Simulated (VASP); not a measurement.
# Na3Cd (P4/mmm) in VASP: notebook

Runs on Na3Cd. Level: r2SCAN. Tasks: single point.

Everything below comes from runs of VASP 6.6.1. Logs are shortened: lines on timing, memory, paths and dates and some standing lists are left out, and cuts for length are marked.

**1. The cell of the first run**

Symmetry: P4/mmm, No. 123, tetragonal system. Conventional cell: a = 4.866 Å, b = 4.866 Å, c = 4.816 Å, α = 90.00°, β = 90.00°, γ = 90.00°. Within 4.5 Å of Na (site symmetry mmm) lie 8 Na at 3.42 to 3.44 Å and 4 Cd at 3.42 Å. Na (site symmetry 4/mmm) has 8 Na at 3.42 Å and 4 Cd at 3.44 Å within 4.5 Å. Within 4.5 Å of Cd (site symmetry 4/mmm) lie 12 Na at 3.42 to 3.44 Å.

**2. Single point, r2SCAN**

Contents of POSCAR:

```
Na3Cd
1.0
    4.8656292972      0.0000000000      0.0000000000
    0.0000000000      4.8656292972      0.0000000000
    0.0000000000      0.0000000000      4.8156174191
Na Cd
3 1
Direct
    0.0000000000      0.5000000000      0.5000000000
    0.5000000000      0.0000000000      0.5000000000
    0.5000000000      0.5000000000      0.0000000000
    0.0000000000      0.0000000000      0.0000000000
```

Contents of INCAR.step1:

```
  PREC = Accurate
  ENCUT = 520
  ISMEAR = 0
  SIGMA = 0.1
  LREAL = False
  LASPH = True
  NELM = 80
  NBANDS = 24
  GGA = PE
  ALGO = Normal
  EDIFF = 1E-4
  LWAVE = True
  LCHARG = False
```

Contents of INCAR.step2:

```
  PREC = Accurate
  ENCUT = 520
  EDIFF = 1E-6
  ISMEAR = 0
  SIGMA = 0.1
  LREAL = False
  LASPH = True
  NELM = 80
  ALGO = Normal
  ISIF = 2
  LWAVE = False
  LCHARG = False
  METAGGA = R2SCAN
  LMIXTAU = True
  NBANDS = 24
  ISTART = 1
```

Contents of KPOINTS:

```
Automatic mesh
0
Gamma
  4 4 4
```

Potentials or basis: VASP PAW PBE potentials, release 64 (Na_pv, Cd).

On the command line:

```bash
> cat potpaw_PBE.64/Na_pv/POTCAR potpaw_PBE.64/Cd/POTCAR > POTCAR
> cp INCAR.step1 INCAR
> mpirun -np 1 vasp_std > vasp.out
> cp INCAR.step2 INCAR
> mpirun -np 1 vasp_std > vasp.out
```

OUTCAR:

```text
PREC = Accurate
   ENCUT = 520
   EDIFF = 1E-6
   ISMEAR = 0
   LREAL = False
   LASPH = True
   NELM = 80
   ISIF = 2
   METAGGA = R2SCAN
   ISTART = 1

 ion  position               nearest neighbor table
   1  0.000  0.500  0.500-
   2  0.500  0.000  0.500-
   3  0.500  0.500  0.000-
   4  0.000  0.000  0.000-

  LATTYP: Found a simple tetragonal cell.
 ALAT       =     4.8656292972
 C/A-ratio  =     0.9897213957

  Lattice vectors:

 A1 = (   4.8656292972,   0.0000000000,   0.0000000000)
 A2 = (   0.0000000000,   4.8656292972,   0.0000000000)
 A3 = (   0.0000000000,   0.0000000000,   4.8156174191)

Analysis of symmetry for initial positions (statically):
=====================================================================
 Subroutine PRICEL returns:
 Original cell was already a primitive cell.

 Routine SETGRP: Setting up the symmetry group for a
 simple tetragonal supercell.

 Subroutine GETGRP returns: Found 16 space group operations
 (whereof 16 operations were pure point group operations)
 out of a pool of 16 trial point group operations.

The static configuration has the point symmetry D_4h.

Analysis of symmetry for dynamics (positions and initial velocities):
=====================================================================
 Subroutine PRICEL returns:
 Original cell was already a primitive cell.

 Routine SETGRP: Setting up the symmetry group for a
 simple tetragonal supercell.

 Subroutine GETGRP returns: Found 16 space group operations
 (whereof 16 operations were pure point group operations)
 out of a pool of 16 trial point group operations.

The dynamic configuration has the point symmetry D_4h.

 Subroutine INISYM returns: Found 16 space group operations
 (whereof 16 operations are pure point group operations),
 and found     1 'primitive' translations

----------------------------------------------------------------------------------------

                                     Primitive cell

  volume of cell :     114.0066

  direct lattice vectors                    reciprocal lattice vectors
     4.865629297  0.000000000  0.000000000     0.205523261  0.000000000  0.000000000
     0.000000000  4.865629297  0.000000000     0.000000000  0.205523261  0.000000000
     0.000000000  0.000000000  4.815617419     0.000000000  0.000000000  0.207657692

  length of vectors
     4.865629297  4.865629297  4.815617419     0.205523261  0.205523261  0.207657692

  position of ions in fractional coordinates (direct lattice)
     0.000000000  0.500000000  0.500000000
     0.500000000  0.000000000  0.500000000
     0.500000000  0.500000000  0.000000000
     0.000000000  0.000000000  0.000000000

  ion indices of the primitive-cell ions
   primitive index   ion index
                 1           1
                 2           2
                 3           3
                 4           4

----------------------------------------------------------------------------------------

 KPOINTS: Automatic mesh

Automatic generation of k-mesh.
 Grid dimensions read from file:
 generate k-points for:    4    4    4

 Generating k-lattice:

  Cartesian coordinates                     Fractional coordinates (reciprocal lattice)
     0.051380815  0.000000000  0.000000000     0.250000000  0.000000000  0.000000000
     0.000000000  0.051380815  0.000000000     0.000000000  0.250000000  0.000000000
     0.000000000  0.000000000  0.051914423     0.000000000  0.000000000  0.250000000

  Length of vectors
     0.051380815  0.051380815  0.051914423

  Shift w.r.t. Gamma in fractional coordinates (k-lattice)
     0.000000000  0.000000000  0.000000000

 Subroutine IBZKPT returns following result:
 ===========================================

 Found     18 irreducible k-points:

 Following reciprocal coordinates:
            Coordinates               Weight
  0.000000  0.000000  0.000000      1.000000
  0.250000  0.000000  0.000000      4.000000
  0.500000  0.000000  0.000000      2.000000
  0.250000  0.250000  0.000000      4.000000
  0.500000  0.250000  0.000000      4.000000
  0.500000  0.500000  0.000000      1.000000
[... 10 lines left out ...]
  0.500000  0.250000  0.500000      4.000000
  0.500000  0.500000  0.500000      1.000000
   k-points           NKPTS =     18   k-points in BZ     NKDIM =     18   number of bands    NBANDS=     24
   number of dos      NEDOS =    301   number of ions     NIONS =      4
   total plane-waves  NPLWV =  46656
   dimension x,y,z NGX =    36 NGY =   36 NGZ =   36
   dimension x,y,z NGXF=    72 NGYF=   72 NGZF=   72
   ions per type =               3   1
   NGX,Y,Z   is equivalent  to a cutoff of  12.30, 12.30, 12.43 a.u.
   NGXF,Y,Z  is equivalent  to a cutoff of  24.60, 24.60, 24.86 a.u.
 SYSTEM =  unknown system
   PREC   = accura    normal or accurate (medium, high low for compatibility)
   ISTART =      1    job   : 0-new  1-cont  2-samecut
   ICHARG =      0    charge: 1-file 2-atom 10-const
   ISPIN  =      1    spin polarized calculation?
   LNONCOLLINEAR =      F non collinear calculations
   LSORBIT =      F    spin-orbit coupling
   LASPH  =      T    aspherical Exc in radial PAW
   ENCUT  =  520.0 eV  38.22 Ry    6.18 a.u.   9.05  9.05  8.95*2*pi/ulx,y,z
   NELM   =     80;   NELMIN=  2; NELMDL=  0     # of ELM steps
   EDIFF  = 0.1E-05   stopping-criterion for ELM
   LREAL  =      F    real-space projection
   EDIFFG = 0.1E-04   stopping-criterion for IOM
   NSW    =      0    number of steps for IOM
   IBRION =     -1    ionic relax: 0-MD 1-quasi-New 2-CG
   NFREE  =      0    steps in history (QN), initial steepest desc. (CG)
   ISIF   =      2    stress and relaxation
   ISYM   =      2    0-nonsym 1-usesym 2-fastsym
   POTIM  = 0.5000    time-step for ionic-motion
   TEBEG  =    0.0;   TEEND  =   0.0 temperature during run
   PSTRESS=    0.0 pullay stress
   NELECT =      33.0000    total number of electrons
   NUPDOWN=      -1.0000    fix difference up-down
   EMIN   =  10.00;   EMAX   =-10.00  energy-range for DOS
   EFERMI =   0.00;   METHOD = LEGACY
   ISMEAR =     0;   SIGMA  =   0.10  broadening in eV -4-tet -1-fermi 0-gaus
   EFERMI_NEDOS =   21; number of points for ismear=-14 and -15
   IALGO  =     38    algorithm
   IMIX   =      4    mixing-type and parameters
     AMIX     =   0.40;   BMIX     =  1.00
     AMIX_MAG =   1.60;   BMIX_MAG =  1.00
  volume/ion in A,a.u.               =      28.50       192.34
  Fermi-wavevector in a.u.,A,eV,Ry     =   1.082936  2.046452 15.956239  1.172750
  Thomas-Fermi vector in A             =   2.218990
   LORBIT       =      0    0 simple, 1 ext, 2 COOP (PROOUT), +10 PAW based schemes
   METAGGA = R2SCAN    functional components
   LHFCALC =     F    Hartree Fock is set to
   AEXX    =    0.0000 exact exchange contribution
   IVDW    =     0    specifies the selected vdW correction
   LEPSILON=     F    determine dielectric tensor
   LRPA    =     F    only Hartree local field effects (RPA)
 non-spin polarized calculation
 Gauss-broadening in eV      SIGMA  =   0.10
  energy-cutoff  :      520.00
  volume of cell :      114.01
 maximum number of plane-waves:      3088
   NGX = 19   NGY = 19   NGZ = 17

 number of electron      32.9999932 magnetization

 Free energy of the ion-electron system (eV)
  ---------------------------------------------------
  ext. energy  EPLUGINS =         0.00000000
  ---------------------------------------------------
  free energy    TOTEN  =       -30.77572406 eV

  energy without entropy =      -30.75884892  energy(sigma->0) =      -30.76728649

 E-fermi :   1.1089     XC(G=0):  -8.3529

 val. band max:        0.8764348429   @ k =   0.5000   0.5000   0.5000
 cond. band min:       1.1102255243   @ k =   0.5000   0.5000   0.2500
 fundamental gap:      0.2337906814
 Fermi energy:         1.1088993162

 k-point     1 :       0.0000    0.0000    0.0000
  band No.  band energies     occupation
      1     -24.7008      2.00000
      2     -24.6992      2.00000
      3     -24.6992      2.00000
      4     -24.6501      2.00000
      5     -24.6501      2.00000
      6     -24.6479      2.00000
[... 16 lines left out ...]
     23       8.9349      0.00000
     24       8.9964      0.00000

 k-point     2 :       0.2500    0.0000    0.0000
  band No.  band energies     occupation
      1     -24.6969      2.00000
      2     -24.6954      2.00000
      3     -24.6921      2.00000
      4     -24.6512      2.00000
      5     -24.6511      2.00000
      6     -24.6496      2.00000
[... 16 lines left out ...]
     23       6.8943      0.00000
     24       7.1392      0.00000

 k-point     3 :       0.5000    0.0000    0.0000
  band No.  band energies     occupation
      1     -24.6924      2.00000
      2     -24.6910      2.00000
      3     -24.6799      2.00000
      4     -24.6622      2.00000
      5     -24.6535      2.00000
      6     -24.6527      2.00000
[... 16 lines left out ...]
     23       5.5178      0.00000
     24       8.1227      0.00000

 k-point     4 :       0.2500    0.2500    0.0000
  band No.  band energies     occupation
      1     -24.7000      2.00000
      2     -24.6929      2.00000
      3     -24.6802      2.00000
      4     -24.6630      2.00000
      5     -24.6523      2.00000
      6     -24.6503      2.00000
[... 16 lines left out ...]
     23       7.4742      0.00000
     24       7.6719      0.00000

 k-point     5 :       0.5000    0.2500    0.0000
  band No.  band energies     occupation
      1     -24.6994      2.00000
      2     -24.6879      2.00000
      3     -24.6720      2.00000
      4     -24.6692      2.00000
      5     -24.6580      2.00000
      6     -24.6527      2.00000
[... 289 lines left out ...]
 k-point    16 :       0.2500    0.2500    0.5000
  band No.  band energies     occupation
      1     -24.7144      2.00000
      2     -24.6749      2.00000
      3     -24.6725      2.00000
      4     -24.6703      2.00000
      5     -24.6697      2.00000
      6     -24.6568      2.00000
[... 16 lines left out ...]
     23       8.6819      0.00000
     24       8.7673      0.00000

 k-point    17 :       0.5000    0.2500    0.5000
  band No.  band energies     occupation
      1     -24.7217      2.00000
      2     -24.6813      2.00000
      3     -24.6735      2.00000
      4     -24.6712      2.00000
      5     -24.6646      2.00000
      6     -24.6560      2.00000
[... 16 lines left out ...]
     23       9.4459      0.00000
     24      10.5183      0.00000

 k-point    18 :       0.5000    0.5000    0.5000
  band No.  band energies     occupation
      1     -24.7311      2.00000
      2     -24.6811      2.00000
      3     -24.6811      2.00000
      4     -24.6784      2.00000
      5     -24.6562      2.00000
      6     -24.6553      2.00000
[... 16 lines left out ...]
     23      13.3616      0.00000
     24      13.3616      0.00000

------------------------ aborting loop because EDIFF is reached ----------------------------------------

  FORCE on cell =-STRESS in cart. coord.  units (eV):
  Direction    XX          YY          ZZ          XY          YZ          ZX
  --------------------------------------------------------------------------------------
  -------------------------------------------------------------------------------------
  Total        0.4286325      0.4286325      0.4696313      0.0000000      0.0000000     -0.0000000
  in kB        6.0237319      6.0237319      6.5999042      0.0000000      0.0000000     -0.0000000
  external PRESSURE =       6.2157893 kB  Pullay stress =       0.0000000 kB

 VOLUME and BASIS-vectors are now :
 -----------------------------------------------------------------------------
  energy-cutoff  :      520.00
  volume of cell :      114.01
      direct lattice vectors                 reciprocal lattice vectors
     4.865629297  0.000000000  0.000000000     0.205523261  0.000000000  0.000000000
     0.000000000  4.865629297  0.000000000     0.000000000  0.205523261  0.000000000
     0.000000000  0.000000000  4.815617419     0.000000000  0.000000000  0.207657692

 POSITION                                       TOTAL-FORCE (eV/Angst)
 -----------------------------------------------------------------------------------
      0.00000      2.43281      2.40781         0.000000      0.000000      0.000000
      2.43281      0.00000      2.40781         0.000000      0.000000      0.000000
      2.43281      2.43281      0.00000         0.000000      0.000000      0.000000
      0.00000      0.00000      0.00000         0.000000      0.000000      0.000000
 -----------------------------------------------------------------------------------
    total drift:                                0.000000      0.000000      0.000000

  FREE ENERGIE OF THE ION-ELECTRON SYSTEM (eV)
  ---------------------------------------------------
  free  energy   TOTEN  =       -30.7757240632 eV

  energy  without entropy=      -30.7588489226  energy(sigma->0) =      -30.76728649
```

It took 77 s on 1 thread of Intel Xeon 6975P-C (Granite Rapids), shared host; peak memory 0.23 GiB.

Results:

```
Free energy            : -30.7757 eV
Pressure               : 0.6 GPa
Band gap on the k mesh : zero (an odd number of electrons rules out a gap without spin polarisation)
```

Caveat: the PAW data sets were made with another functional, which shifts forces and pressure a little.

**3. Single point, r2SCAN**

This run uses another cell than the first one, of 29.68 Å³/atom.

Contents of POSCAR:

```
Na3Cd
1.0
    4.9203643023      0.0000000000      0.0000000000
    0.0000000000      4.9203643023      0.0000000000
    0.0000000000      0.0000000000      4.9035374315
Na Cd
3 1
Direct
    0.0000000000      0.5000000000      0.5000000000
    0.5000000000      0.0000000000      0.5000000000
    0.5000000000      0.5000000000      0.0000000000
    0.0000000000      0.0000000000      0.0000000000
```

Contents of INCAR.step1:

```
PREC     = Accurate       # precision mode
ENCUT    = 520            # plane-wave cutoff, eV
ISMEAR   = 0              # smearing method
SIGMA    = 0.1            # smearing width, eV
LREAL    = F              # projectors in reciprocal space
LASPH    = T              # aspherical terms in the spheres
NELM     = 100            # most SCF steps
NBANDS   = 24             # bands
GGA      = PE             # functional
ALGO     = Normal         # electronic algorithm
EDIFF    = 1E-4           # SCF threshold, eV
LWAVE    = T              # write WAVECAR
LCHARG   = F              # write CHGCAR
```

Contents of INCAR.step2:

```
PREC     = Accurate       # precision mode
ENCUT    = 520            # plane-wave cutoff, eV
EDIFF    = 1E-6           # SCF threshold, eV
ISMEAR   = 0              # smearing method
SIGMA    = 0.1            # smearing width, eV
LREAL    = F              # projectors in reciprocal space
LASPH    = T              # aspherical terms in the spheres
NELM     = 100            # most SCF steps
ALGO     = Normal         # electronic algorithm
ISIF     = 2              # what is computed and relaxed
LWAVE    = F              # write WAVECAR
LCHARG   = T              # write CHGCAR
METAGGA  = R2SCAN         # meta-GGA
LMIXTAU  = T            
LELF     = T              # ELF
LVHAR    = T            
NBANDS   = 24             # bands
ISTART   = 1
```

Contents of KPOINTS:

```
regular mesh
0
Gamma
  10 10 10
```

Potentials or basis: VASP PAW PBE potentials, release 64 (Na_pv, Cd).

On the command line:

```bash
> cat potpaw_PBE.64/Na_pv/POTCAR potpaw_PBE.64/Cd/POTCAR > POTCAR
> cp INCAR.step1 INCAR
> mpirun -np 1 vasp_std > vasp.out
> cp INCAR.step2 INCAR
> mpirun -np 1 vasp_std > vasp.out
```

OUTCAR:

```text
PREC = Accurate
   ENCUT = 520
   EDIFF = 1E-6
   ISMEAR = 0
   LREAL = F
   LASPH = T
   NELM = 100
   ISIF = 2
   METAGGA = R2SCAN
   ISTART = 1

 ion  position               nearest neighbor table
   1  0.000  0.500  0.500-
   2  0.500  0.000  0.500-
   3  0.500  0.500  0.000-
   4  0.000  0.000  0.000-

  LATTYP: Found a simple tetragonal cell.
 ALAT       =     4.9203643023
[... 198 lines left out ...]
      3     -24.9192      2.00000
      4     -24.8668      2.00000
      5     -24.8668      2.00000
      6     -24.8639      2.00000
[... 637 lines left out ...]
     23       6.7517      0.00000
     24       7.6813      0.00000

 [... further k-points ...]
[... 5 lines left out ...]
  --------------------------------------------------------------------------------------
  -------------------------------------------------------------------------------------
  Total       -0.0791884     -0.0791884     -0.0366498      0.0000000      0.0000000      0.0000000
  in kB       -1.0687309     -1.0687309     -0.4946272      0.0000000      0.0000000      0.0000000
  external PRESSURE =      -0.8773630 kB  Pullay stress =       0.0000000 kB

 VOLUME and BASIS-vectors are now :
 -----------------------------------------------------------------------------
  energy-cutoff  :      520.00
  volume of cell :      118.71
      direct lattice vectors                 reciprocal lattice vectors
     4.920364302  0.000000000  0.000000000     0.203236984  0.000000000  0.000000000
     0.000000000  4.920364302  0.000000000     0.000000000  0.203236984  0.000000000
     0.000000000  0.000000000  4.903537432     0.000000000  0.000000000  0.203934407

 POSITION                                       TOTAL-FORCE (eV/Angst)
 -----------------------------------------------------------------------------------
      0.00000      2.46018      2.45177         0.000000      0.000000      0.000000
      2.46018      0.00000      2.45177         0.000000      0.000000      0.000000
      2.46018      2.46018      0.00000         0.000000      0.000000      0.000000
      0.00000      0.00000      0.00000         0.000000      0.000000      0.000000
 -----------------------------------------------------------------------------------
    total drift:                               -0.000000      0.000000     -0.000000

  FREE ENERGIE OF THE ION-ELECTRON SYSTEM (eV)
  ---------------------------------------------------
  free  energy   TOTEN  =       -30.8640164618 eV

  energy  without entropy=      -30.8568719583  energy(sigma->0) =      -30.86044421
```

Run time: 11 min. Hardware: 1 thread of Intel Xeon 6975P-C (Granite Rapids), shared host; peak memory 0.46 GiB.

What came out:

| Property | Result |
| --- | --- |
| Free energy | -30.8640 eV |
| Pressure | -0.1 GPa |
| Band gap on the k mesh | zero (an odd number of electrons rules out a gap without spin polarisation) |

Caveat: the PAW data sets were made with another functional, which shifts forces and pressure a little.

The gap in the log of VASP goes by the Fermi energy; the results here count the filled bands.